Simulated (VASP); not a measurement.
Input:

```
CELL_PARAMETERS angstrom
      3.39864     0.00000     0.00000
      0.00000     3.54025     0.00000
      0.00000     0.00000     3.39864
ATOMIC_POSITIONS crystal
  Fe 0.00000 0.00000 0.00000
  Ni 0.00000 0.50000 0.50000
  Ni 0.50000 0.00000 0.50000
  Ni 0.50000 0.50000 0.00000
```
Starting moments (μB, in the order of the record's atoms Fe Ni Ni Ni): 2.9 0.6 0.6 0.6.

Level of theory: PBE GGA, VASP's PBE PAW potentials (set 64) (plane waves; VASP 6.6.1). Numerical set-up: 480 eV cut-off, 8×8×8 Γ-centred mesh, first-order Methfessel-Paxton smearing of 0.10 eV, potentials Fe Ni.

Q: What does the run give for the cell moment, energy per atom (σ→0), pressure, band gap (on the k-mesh) with the smallest direct gap where there is one?

A: 
- band gap (on the k-mesh): none (metal, semimetal or under 0.01 eV)
- cell moment: 4.59 μB
- energy per atom (σ→0): -6.191 eV/atom
- pressure: 19.82 GPa

Q: Give the moment on each site (PAW-sphere projection).

A: 
| site | moment (μB) |
|---|---|
| Fe1 | 2.79 |
| Ni2 | 0.58 |
| Ni3 | 0.62 |
| Ni4 | 0.58 |

Only differences to runs with the same potentials and settings are physical.

The compound is Ni3Fe in the L1_2 structure. This cell was strained or had an atom moved on purpose.
